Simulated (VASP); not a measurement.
VASP runs on HgTe share one base input (PBE GGA, plane waves, VASP's PBE PAW potentials (set 64)) and change the settings named in each case.

KPOINTS:
```
Automatic mesh
0
Gamma
6 6 1
0 0 0
```

### INCAR
```
# general
SYSTEM  = HgTe
PREC    = Accurate
ENCUT   = 300
LREAL   = .FALSE.
LASPH   = .TRUE.

# electronic loop
EDIFF   = 1E-6
NELM    = 100
ALGO    = Normal
LMAXMIX = 6

# smearing
ISMEAR  = 0
SIGMA   = 0.272

# functional
GGA     = PE

# ions
ISIF    = 2

# output
LWAVE   = .FALSE.
LCHARG  = .FALSE.
```

### POSCAR
```
HgTe
28.0
  0.1674129643   0.0000000000   0.0000000000
 -0.0837065000   0.1449838929   0.0000000000
  0.0000000000   0.0000000000   0.5000000000
Hg Te
1 1
Cart
  0.0837065599   0.0483279160   0.2500000000
 -0.0000000956   0.0966559769   0.2500000000
```

POTCAR, in this order: Hg Te (PBE.64 set). Program: vasp_std.

| change | E(σ→0) (eV/atom) | −TS (eV) |
|---|---|---|
| base run | -1.6186 | -0.0152 |
| GGA removed, POTCAR Hg Te (LDA.64 set) | -2.1879 | -0.0165 |
| GGA_COMPAT = .FALSE., LNONCOLLINEAR = .TRUE., LSORBIT = .TRUE., MAGMOM = 0.0 0.0 0.0 0.0 0.0 0.0, program vasp_ncl | -1.8220 | -0.0099 |
| KPOINTS 7×7×1 Γ-centred mesh | -1.6220 | -0.0126 |

The smearing term −TS moves more between the 6×6×1 and 7×7×1 meshes than between PBE and LDA, so these meshes are too coarse to compare the functionals by it.

Energies of different potentials or functionals have different zeros. The cell holds a wide vacuum, so values per volume refer to the whole cell. Unless said otherwise, spin-orbit coupling is left out, though it shifts the bands of the heavy elements here.

Left out are runs that ran out of time, are held back, or changed the cell or the kind of run, fixed moments of cells without a moment, rows past the twelfth, gaps on odd meshes, pressures of charged cells and columns that move by less than the noise.

The cell is a hypothetical flat honeycomb sheet of HgTe with vacuum, not the bulk compound. Its generated structure was not relaxed, and buckling was not tried.
